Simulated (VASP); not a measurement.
# CeB2C2 (P1) in VASP: a series of runs, part 2 of 2

VASP 6.6.1. Earlier steps stand in the parts before.

### 3 Single point, PBE

This run uses another cell than the first one, of 11.29 Å³/atom.

The input, INCAR:

```
SYSTEM = CeB2C2
ALGO = Normal ; EDIFF = 1E-6
ENCUT = 600 ; GGA = PE
GGA_COMPAT = .False. ; ISIF = 2
ISMEAR = -1 ; LASPH = .True.
LCHARG = .True. ; LELF = .True.
LMAXMIX = 6 ; LREAL = .False.
LVHAR = .True. ; LWAVE = .False.
NBANDS = 37 ; NELM = 200
PREC = Accurate ; SIGMA = 0.15
```

The input, KPOINTS:

```
k-points
0
Gamma
  3 2 2
  0 0 0
```

The input, POSCAR:

```
CeB2C2
1.0
   -0.0150880000      0.0172900000      3.8501640000
    5.4525020000     -0.0221470000     -0.0213210000
   -0.0221470000      5.3801770000      0.0244330000
Ce B C
2 4 4
Direct
    0.7859730000      0.7564450000      0.3118830000
    0.7853520000      0.2346820000      0.8257770000
    0.2838120000      0.8720130000      0.9455490000
    0.2840720000      0.1063720000      0.4362970000
    0.2948760000      0.5972330000      0.6772070000
    0.2932190000      0.3800610000      0.1799730000
    0.2740310000      0.9134680000      0.6370470000
    0.2809420000      0.0866940000      0.1408460000
    0.2915940000      0.4005880000      0.4539170000
    0.2722950000      0.5875530000      0.9676050000
```

Potentials or basis: VASP PAW PBE potentials, release 64 (Ce, B, C).

The run is started by

```sh
> cat potpaw_PBE.64/Ce/POTCAR potpaw_PBE.64/B/POTCAR potpaw_PBE.64/C/POTCAR > POTCAR
> mpirun -np 1 vasp_std > vasp.out
```

OUTCAR:

```text
SYSTEM = CeB2C2
   EDIFF = 1E-6
   ENCUT = 600
   GGA = PE
   ISIF = 2
   ISMEAR = -1
   LASPH = .True.
   LREAL = .False.
   NELM = 200
   PREC = Accurate

 ion  position               nearest neighbor table
   1  0.786  0.756  0.312-
   2  0.785  0.235  0.826-
   3  0.284  0.872  0.946-  10 1.56   8 1.57   7 1.68   5 2.07
   4  0.284  0.106  0.436-   7 1.51   8 1.59   9 1.61   6 2.04
   5  0.295  0.597  0.677-  10 1.57   9 1.60   7 1.74   3 2.07
   6  0.293  0.380  0.180-   9 1.48   8 1.61  10 1.62   4 2.04
   7  0.274  0.913  0.637-   4 1.51   3 1.68   5 1.74
   8  0.281  0.087  0.141-   3 1.57   4 1.59   6 1.61
   9  0.292  0.401  0.454-   6 1.48   5 1.60   4 1.61
  10  0.272  0.588  0.968-   3 1.56   5 1.57   6 1.62

  LATTYP: Found a triclinic cell.
 ALAT       =     5.3802780609
 B/A-ratio  =     1.4179029715
 C/A-ratio  =     0.7156195909
 COS(alpha) =     0.0007724571
 COS(beta)  =     0.0090478189
 COS(gamma) =     0.6994090459

  Lattice vectors:

 A1 = (   0.0221470000,  -5.3801770000,  -0.0244330000)
 A2 = (  -5.4303550000,  -5.3580300000,  -0.0031120000)
 A3 = (   0.0150880000,  -0.0172900000,  -3.8501640000)

Analysis of symmetry for initial positions (statically):
=====================================================================
 Subroutine PRICEL returns:
 Original cell was already a primitive cell.

 Routine SETGRP: Setting up the symmetry group for a
 triclinic supercell.

 Subroutine GETGRP returns: Found  1 space group operations
 (whereof  1 operations were pure point group operations)
 out of a pool of  2 trial point group operations.

The static configuration has the point symmetry C_1 .

Analysis of symmetry for dynamics (positions and initial velocities):
=====================================================================
 Subroutine PRICEL returns:
 Original cell was already a primitive cell.

 Routine SETGRP: Setting up the symmetry group for a
 triclinic supercell.

 Subroutine GETGRP returns: Found  1 space group operations
 (whereof  1 operations were pure point group operations)
 out of a pool of  2 trial point group operations.

The dynamic configuration has the point symmetry C_1 .

 Subroutine INISYM returns: Found  1 space group operations
 (whereof  1 operations are pure point group operations),
 and found     1 'primitive' translations

----------------------------------------------------------------------------------------

                                     Primitive cell

  volume of cell :     112.9403

  direct lattice vectors                    reciprocal lattice vectors
    -0.015088000  0.017290000  3.850164000     0.001010885 -0.001175389  0.259738436
     5.452502000 -0.022147000 -0.021321000     0.183407893  0.000751733  0.000715362
    -0.022147000  5.380177000  0.024433000     0.000751733  0.185874363 -0.000831763

  length of vectors
     3.850232385  5.452588664  5.380278061     0.259743062  0.183410828  0.185877744

  position of ions in fractional coordinates (direct lattice)
     0.785973000  0.756445000  0.311883000
     0.785352000  0.234682000  0.825777000
[... 53 lines left out ...]
  0.333333  0.500000  0.000000      2.000000
 -0.000000 -0.000000  0.500000      1.000000
  0.333333  0.000000  0.500000      2.000000
 -0.000000  0.500000  0.500000      1.000000
  0.333333  0.500000  0.500000      2.000000
   k-points           NKPTS =      8   k-points in BZ     NKDIM =      8   number of bands    NBANDS=     37
   number of dos      NEDOS =    301   number of ions     NIONS =     10
   total plane-waves  NPLWV =  73728
   dimension x,y,z NGX =    32 NGY =   48 NGZ =   48
   dimension x,y,z NGXF=    64 NGYF=   96 NGZF=   96
   ions per type =               2   4   4
   NGX,Y,Z   is equivalent  to a cutoff of  13.82, 14.63, 14.83 a.u.
   NGXF,Y,Z  is equivalent  to a cutoff of  27.63, 29.27, 29.66 a.u.
 SYSTEM =  CeB2C2
   PREC   = accura    normal or accurate (medium, high low for compatibility)
   ISTART =      0    job   : 0-new  1-cont  2-samecut
   ICHARG =      2    charge: 1-file 2-atom 10-const
   ISPIN  =      1    spin polarized calculation?
   LNONCOLLINEAR =      F non collinear calculations
   LSORBIT =      F    spin-orbit coupling
   LASPH  =      T    aspherical Exc in radial PAW
   ENCUT  =  600.0 eV  44.10 Ry    6.64 a.u.   7.69 10.89 10.75*2*pi/ulx,y,z
   NELM   =    200;   NELMIN=  2; NELMDL= -5     # of ELM steps
   EDIFF  = 0.1E-05   stopping-criterion for ELM
   LREAL  =      F    real-space projection
   EDIFFG = 0.1E-04   stopping-criterion for IOM
   NSW    =      0    number of steps for IOM
   IBRION =     -1    ionic relax: 0-MD 1-quasi-New 2-CG
   NFREE  =      0    steps in history (QN), initial steepest desc. (CG)
   ISIF   =      2    stress and relaxation
   ISYM   =      2    0-nonsym 1-usesym 2-fastsym
   POTIM  = 0.5000    time-step for ionic-motion
   TEBEG  =    0.0;   TEEND  =   0.0 temperature during run
   PSTRESS=    0.0 pullay stress
   NELECT =      52.0000    total number of electrons
   NUPDOWN=      -1.0000    fix difference up-down
   EMIN   =  10.00;   EMAX   =-10.00  energy-range for DOS
   EFERMI =   0.00;   METHOD = LEGACY
   ISMEAR =    -1;   SIGMA  =   0.15  broadening in eV -4-tet -1-fermi 0-gaus
   EFERMI_NEDOS =   21; number of points for ismear=-14 and -15
   IALGO  =     38    algorithm
   IMIX   =      4    mixing-type and parameters
     AMIX     =   0.40;   BMIX     =  1.00
     AMIX_MAG =   1.60;   BMIX_MAG =  1.00
  volume/ion in A,a.u.               =      11.29        76.22
  Fermi-wavevector in a.u.,A,eV,Ry     =   1.264134  2.388866 21.742569  1.598034
  Thomas-Fermi vector in A             =   2.397455
   LORBIT       =      0    0 simple, 1 ext, 2 COOP (PROOUT), +10 PAW based schemes
   GGA     = PE    functional components
   LHFCALC =     F    Hartree Fock is set to
   AEXX    =    0.0000 exact exchange contribution
   IVDW    =     0    specifies the selected vdW correction
   LEPSILON=     F    determine dielectric tensor
   LRPA    =     F    only Hartree local field effects (RPA)
 non-spin polarized calculation
  energy-cutoff  :      600.00
  volume of cell :      112.94
 maximum number of plane-waves:      3780
 NGX is ok and might be reduce to    32
   NGX = 15   NGY = 21   NGZ = 21

 number of electron      52.0000000 magnetization

 Free energy of the ion-electron system (eV)
  ---------------------------------------------------
  ext. energy  EPLUGINS =         0.00000000
  ---------------------------------------------------
  free energy    TOTEN  =       -79.53653084 eV

  energy without entropy =      -78.75240879  energy(sigma->0) =      -79.14446982

 E-fermi :   8.0016     XC(G=0): -11.3625

 val. band max:        7.9968378158   @ k =  -0.0000   0.5000   0.0000
 cond. band min:       8.0339933464   @ k =  -0.0000   0.5000   0.0000
 fundamental gap:      0.0371555306
 Fermi energy:         8.0015695936

 k-point     1 :       0.0000    0.0000    0.0000
  band No.  band energies     occupation
      1     -26.6892      2.00000
      2     -26.5908      2.00000
      3     -10.1253      2.00000
      4     -10.1012      2.00000
      5      -9.5308      2.00000
      6      -9.3628      2.00000
[... 309 lines left out ...]
     36       8.7183      0.01668
     37       8.7328      0.01515

------------------------ aborting loop because EDIFF is reached ----------------------------------------

  FORCE on cell =-STRESS in cart. coord.  units (eV):
  Direction    XX          YY          ZZ          XY          YZ          ZX
  --------------------------------------------------------------------------------------
  -------------------------------------------------------------------------------------
  Total       -3.5840896      0.8773615     -3.1237434      0.6696970     -0.7870999      0.7137127
  in kB      -50.8440960     12.4462995    -44.3135982      9.5003598    -11.1658430     10.1247690
  external PRESSURE =     -27.5704649 kB  Pullay stress =       0.0000000 kB

 VOLUME and BASIS-vectors are now :
 -----------------------------------------------------------------------------
  energy-cutoff  :      600.00
  volume of cell :      112.94
      direct lattice vectors                 reciprocal lattice vectors
    -0.015088000  0.017290000  3.850164000     0.001010885 -0.001175389  0.259738436
     5.452502000 -0.022147000 -0.021321000     0.183407893  0.000751733  0.000715362
    -0.022147000  5.380177000  0.024433000     0.000751733  0.185874363 -0.000831763

 POSITION                                       TOTAL-FORCE (eV/Angst)
 -----------------------------------------------------------------------------------
      4.10575      1.67482      3.01762        -0.711574     -0.020780     -0.045794
      1.24947      4.45121      3.03891         0.341968     -0.758962      0.037657
      4.72943      5.07282      1.09723         1.515595     -0.726841     -0.187682
      0.56604      2.34991      1.10212         0.440610      0.373594      0.115283
      3.23697      3.63537      1.13913         0.525613     -2.013618     -0.462116
      2.06387      0.96494      1.12524         1.012007     -3.286131     -0.224754
      4.96244      3.41193      1.05115        -1.752017      1.331771      0.317439
      0.46534      0.76071      1.08327        -1.092020     -0.251954      0.128956
      2.16975      2.43832      1.12523         1.262061      4.182941     -0.052585
      3.17810      5.19758      1.05949        -1.542245      1.169980      0.373595
 -----------------------------------------------------------------------------------
    total drift:                               -0.000224     -0.000039      0.000152

  FREE ENERGIE OF THE ION-ELECTRON SYSTEM (eV)
  ---------------------------------------------------
  free  energy   TOTEN  =       -79.5365308426 eV

  energy  without entropy=      -78.7524087937  energy(sigma->0) =      -79.14446982
```

Run time: 92 s. Hardware: 1 thread of Intel Xeon 8481C, shared host; peak memory 0.27 GiB.

Results:

| Item | Value |
| --- | --- |
| Free energy | -79.5365 eV |
| Pressure | -2.8 GPa |
| Largest force | 4.370 eV/Å |
| Band gap on the k mesh | zero (bands 26 and 27 overlap by 0.14 eV) |

Forces in eV/Å, atoms in the order of the input:
```
Ce  -0.712 -0.021 -0.046
Ce   0.342 -0.759  0.038
B    1.516 -0.727 -0.188
B    0.441  0.374  0.115
B    0.526 -2.014 -0.462
B    1.012 -3.286 -0.225
C   -1.752  1.332  0.317
C   -1.092 -0.252  0.129
C    1.262  4.183 -0.053
C   -1.542  1.170  0.374
```

Caveat: the k points lie up to 0.58 Å⁻¹ apart; spin-orbit coupling is left out, which moves the levels of the heavy elements; semilocal functionals describe open f shells poorly, which spoils levels, moments and volumes; forces of over 1 eV/Å act on the atoms, so gaps and moduli don't describe the material at rest. Spin polarisation is off, so any magnetic state and its effect on volume and gap are missing.

The gap in the log of VASP goes by the Fermi energy; the results here count the filled bands.